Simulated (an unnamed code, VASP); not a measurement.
# Cross-check of AlN between VASP and the unnamed code

Wanted: the spread between two codes on one cell, functional and k mesh. The cell is generated by rule, not measured, and may not be a known phase. The cell is taken from a series of runs on this material, whose earlier steps may have relaxed, scaled, displaced or heated it; both programs get it as it stands.

Calculated with the unnamed code; plane waves, with VASP 6.6.1 beside it; LDA.

The structure was built from a prototype and need not be the compound's stable phase.

### Step 1. Set-up

Symmetry: Pm-3m, No. 221, cubic system. Conventional cell: a = 2.570 Å, b = 2.570 Å, c = 2.570 Å, α = 90.00°, β = 90.00°, γ = 90.00°. Al has 8 N at 2.23 Å nearest. N has 8 Al at 2.23 Å nearest. Farther neighbours and most contacts between anions are not listed.

### Step 2. VASP: zone-centre phonons, LDA

Second derivatives magnify differences that forces hide, and they need a tight electronic threshold.

Lines of VASP's logs that name or quote its potential files are left out.

Contents of INCAR:

```
SYSTEM = AlN
PREC = Accurate
ENCUT = 600
EDIFF = 1E-08
NELM = 120
ISMEAR = 1
SIGMA = 0.2
LREAL = .FALSE.
ALGO = Normal
GGA = CA
NBANDS = 10
LORBIT = 11
LWAVE = .FALSE.
LCHARG = .FALSE.
ISIF = 2
IBRION = 8
LASPH = .TRUE.
GGA_COMPAT = .FALSE.
KPAR = 2
```

Contents of POSCAR:

```
AlN
1.0
    2.5697782690      0.0000000000      0.0000000000
    0.0000000000      2.5697782690      0.0000000000
    0.0000000000      0.0000000000      2.5697782690
Al N
1 1
Direct
    0.0000000000      0.0000000000      0.0000000000
    0.5000000000      0.5000000000      0.5000000000
```

Contents of KPOINTS:

```
Automatic mesh
0
Gamma
16 16 16
0 0 0
```

Potentials, in the order of the species: Al and N (LDA family, release 64).

On the command line:

```console
> mpirun -np 2 vasp_std
```

Numbers of over 12 decimals in the logs are rounded to 6 here.

Output:

```text
[banner, memory and clock lines left out]
running    2 mpi-ranks, on    1 nodes
 distrk:  each k-point on    1 cores,    2 groups
 distr:  one band on    1 cores,    1 groups

 POSCAR found type information on POSCAR AlN
 POSCAR found :  2 types and       2 ions
 LDA part: xc-table for (Slater(with rela. corr.)+CA(PZ))
 , standard interpolation
 POSCAR, INCAR and KPOINTS ok, starting setup
 FFT: planning ... GRIDC
 FFT: planning ... GRID_SOFT
 FFT: planning ... GRID
 WAVECAR not read
 entering main loop
       N       E                     dE             d eps       ncg     rms          rms(c)
DAV:   1     0.127923962287E+02    0.12792E+02   -0.44214E+03  3332   0.777E+02
DAV:   2    -0.141299325950E+02   -0.26922E+02   -0.24824E+02  4082   0.132E+02
DAV:   3    -0.148826364809E+02   -0.75270E+00   -0.75136E+00  4106   0.211E+01
DAV:   4    -0.148845669175E+02   -0.19304E-02   -0.19303E-02  4146   0.120E+00
DAV:   5    -0.148845732451E+02   -0.63276E-05   -0.63283E-05  4018   0.581E-02    0.737E+00
DAV:   6    -0.130879885097E+02    0.17966E+01   -0.10150E+01  3450   0.163E+01    0.248E+00
DAV:   7    -0.130467807525E+02    0.41208E-01   -0.15319E-01  3590   0.325E+00    0.151E+00
DAV:   8    -0.130213179064E+02    0.25463E-01   -0.47484E-02  3538   0.172E+00    0.424E-01
DAV:   9    -0.130206150493E+02    0.70286E-03   -0.93845E-04  3630   0.229E-01    0.153E-01
DAV:  10    -0.130205844556E+02    0.30594E-04   -0.38812E-05  4366   0.559E-02    0.352E-02
DAV:  11    -0.130205801166E+02    0.43390E-05   -0.13030E-05  3714   0.235E-02    0.751E-03
DAV:  12    -0.130205799812E+02    0.13539E-06   -0.12614E-06  3720   0.696E-03    0.152E-03
DAV:  13    -0.130205799104E+02    0.70752E-07   -0.27598E-07  3690   0.258E-03    0.271E-04
DAV:  14    -0.130205799117E+02   -0.12970E-08   -0.46065E-09  2016   0.661E-04
   1 F= -.13020580E+02 E0= -.13020542E+02  d E =-.113851E-03
 Linear response reoptimize wavefunctions to high precision
DAV:   1    -0.130205799117E+02    0.21544E-10   -0.24471E-10  2446   0.157E-04
 Linear response DOF=           2
 Linear response progress:
  Degree of freedom:   1/  2
       N       E                     dE             d eps       ncg     rms          rms(c)
RMM:   1    -0.508317738099E-02   -0.50832E-02    0.78814E-03 17171   0.686E-01
RMM:   2    -0.502887801982E-02    0.54299E-04   -0.11608E-04 12588   0.885E-02    0.486E-02
RMM:   3    -0.501205207212E-02    0.16826E-04   -0.29964E-05 13103   0.344E-02    0.265E-02
RMM:   4    -0.504505104437E-02   -0.32999E-04   -0.19822E-05 13079   0.272E-02    0.661E-03
RMM:   5    -0.504905824626E-02   -0.40072E-05   -0.30378E-07 13350   0.432E-03    0.763E-04
RMM:   6    -0.504872091069E-02    0.33734E-06   -0.15408E-09 13526   0.397E-04    0.308E-04
RMM:   7    -0.504833071767E-02    0.39019E-06   -0.96601E-10 13776   0.217E-04    0.284E-05
RMM:   8    -0.504833059986E-02    0.11781E-09   -0.41338E-12 14198   0.275E-05    0.116E-05
 first order change of Fermi-energy   0.59617E-03
 force on displaced ion       1 direction 1 :   2.350  -0.000  -0.000
 Linear response progress:
  Degree of freedom:   2/  2
       N       E                     dE             d eps       ncg     rms          rms(c)
RMM:   1    -0.222026555167E+00   -0.22203E+00    0.16243E-01 15153   0.309E+00
RMM:   2    -0.224217601144E+00   -0.21910E-02   -0.16405E-03 12643   0.331E-01    0.146E-01
RMM:   3    -0.225003377321E+00   -0.78578E-03   -0.37828E-04 12037   0.137E-01    0.745E-02
RMM:   4    -0.226369038686E+00   -0.13657E-02   -0.31638E-04 12424   0.116E-01    0.200E-02
RMM:   5    -0.226379418858E+00   -0.10380E-04   -0.85988E-06 13615   0.211E-02    0.182E-03
RMM:   6    -0.226393777423E+00   -0.14359E-04   -0.53486E-08 13742   0.182E-03    0.933E-04
RMM:   7    -0.226399326043E+00   -0.55486E-05   -0.42133E-09 14043   0.537E-04    0.513E-05
RMM:   8    -0.226399036962E+00    0.28908E-06   -0.61965E-10 14350   0.644E-05    0.269E-05
RMM:   9    -0.226398860372E+00    0.17659E-06   -0.29082E-10 14615   0.248E-05    0.751E-06
RMM:  10    -0.226398865053E+00   -0.46810E-08   -0.79055E-10 13831   0.206E-05    0.391E-07
 first order change of Fermi-energy  -0.48508E-03
 force on displaced ion       2 direction 1 :   2.349  -0.000   0.000
 Linear response finished
```

OUTCAR, selected parts (step 2):

```text
ion  position               nearest neighbor table
   1  0.000  0.000  0.000-   2 2.23   2 2.23   2 2.23   2 2.23   2 2.23   2 2.23   2 2.23   2 2.23

  LATTYP: Found a simple cubic cell.
 ALAT       =     2.5697782690

 Subroutine GETGRP returns: Found 48 space group operations
 (whereof 48 operations were pure point group operations)

The static configuration has the point symmetry O_h .

 Found    165 irreducible k-points:

   k-points           NKPTS =    165   k-points in BZ     NKDIM =    165   number of bands    NBANDS=     10

   dimension x,y,z NGX =    24 NGY =   24 NGZ =   24
   dimension x,y,z NGXF=    48 NGYF=   48 NGZF=   48

   ENCUT  =  600.0 eV  44.10 Ry    6.64 a.u.   5.13  5.13  5.13*2*pi/ulx,y,z

   NELECT =       8.0000    total number of electrons

 k-points in reciprocal lattice and weights: Automatic mesh
   0.00000000  0.00000000  0.00000000       0.000
   0.06250000  0.00000000  0.00000000       0.001
   0.12500000  0.00000000  0.00000000       0.001
   0.18750000  0.00000000  0.00000000       0.001
   0.25000000  0.00000000  0.00000000       0.001
   0.31250000  0.00000000  0.00000000       0.001
   0.37500000  0.00000000  0.00000000       0.001
   0.43750000  0.00000000  0.00000000       0.001
   0.50000000  0.00000000  0.00000000       0.001
[...]
0.50000000  0.50000000  0.43750000       0.001
   0.50000000  0.50000000  0.50000000       0.000

 average (electrostatic) potential at core
       1 -68.3787       2 -56.8742

  Total        0.0360998      0.0360998      0.0360998     -0.0000000      0.0000000     -0.0000000
  in kB        3.4082248      3.4082248      3.4082248     -0.0000000      0.0000000     -0.0000000
  external PRESSURE =       3.4082248 kB  Pullay stress =       0.0000000 kB

  energy-cutoff  :      600.00
  volume of cell :       16.97
      direct lattice vectors                 reciprocal lattice vectors
     2.569778269  0.000000000  0.000000000     0.389138632  0.000000000  0.000000000
     0.000000000  2.569778269  0.000000000     0.000000000  0.389138632  0.000000000
     0.000000000  0.000000000  2.569778269     0.000000000  0.000000000  0.389138632

 POSITION                                       TOTAL-FORCE (eV/Angst)
 -----------------------------------------------------------------------------------
      0.00000      0.00000      0.00000         0.000000      0.000000      0.000000
      1.28489      1.28489      1.28489         0.000000      0.000000      0.000000
 -----------------------------------------------------------------------------------
    total drift:                                0.000000     -0.000000     -0.000000

 Eigenvectors and eigenvalues of the dynamical matrix
 ----------------------------------------------------

   1 f  =    0.001185 THz     0.007444 2PiTHz    0.039521 cm-1     0.004900 meV
             X         Y         Z           dx          dy          dz
      0.000000  0.000000  0.000000     0.811307    0.000000    0.000000
      1.284889  1.284889  1.284889     0.584620   -0.000000    0.000000

   2 f  =    0.001185 THz     0.007444 2PiTHz    0.039521 cm-1     0.004900 meV
             X         Y         Z           dx          dy          dz
      0.000000  0.000000  0.000000     0.000000   -0.811307    0.000000
      1.284889  1.284889  1.284889     0.000000   -0.584620    0.000000

   3 f  =    0.001185 THz     0.007444 2PiTHz    0.039521 cm-1     0.004900 meV
             X         Y         Z           dx          dy          dz
      0.000000  0.000000  0.000000    -0.000000   -0.000000   -0.811307
      1.284889  1.284889  1.284889     0.000000    0.000000   -0.584620

   4 f/i=    7.892130 THz    49.587718 2PiTHz  263.253136 cm-1    32.639214 meV
             X         Y         Z           dx          dy          dz
      0.000000  0.000000  0.000000     0.000000   -0.584620    0.000000
      1.284889  1.284889  1.284889     0.000000    0.811307    0.000000

   5 f/i=    7.892130 THz    49.587718 2PiTHz  263.253136 cm-1    32.639214 meV
             X         Y         Z           dx          dy          dz
      0.000000  0.000000  0.000000    -0.000000   -0.000000   -0.584620
      1.284889  1.284889  1.284889     0.000000    0.000000    0.811307

   6 f/i=    7.892130 THz    49.587718 2PiTHz  263.253136 cm-1    32.639214 meV
             X         Y         Z           dx          dy          dz
      0.000000  0.000000  0.000000     0.584620   -0.000000   -0.000000
      1.284889  1.284889  1.284889    -0.811307    0.000000    0.000000

 ELASTIC MODULI CONTR FROM IONIC RELAXATION (kBar)
 Direction    XX          YY          ZZ          XY          YZ          ZX
 --------------------------------------------------------------------------------
 XX           0.0000      0.0000      0.0000      0.0000      0.0000      0.0000
 YY           0.0000      0.0000      0.0000      0.0000      0.0000      0.0000
 ZZ           0.0000      0.0000      0.0000      0.0000      0.0000      0.0000
 XY           0.0000      0.0000      0.0000      0.0000      0.0000      0.0000
 YZ           0.0000      0.0000      0.0000      0.0000      0.0000      0.0000
 ZX           0.0000      0.0000      0.0000      0.0000      0.0000      0.0000
 --------------------------------------------------------------------------------
```

(Part 1 of 2 ends here.)

[Lines on the potential files, build, host, timing and source positions are cut from VASP's logs without a mark.]

[Logs are printed without paths, hosts, clocks, repeated set-up lines and the standing remarks that a program may print on its own settings, such as how far it seeks lower states.]

[Hosts, paths, dates, database ids (printed as entryN), source tags and the programs' standing remarks are cut or masked in the printed files.]

[VASP runs that did not converge can be left out without a line of their own.]
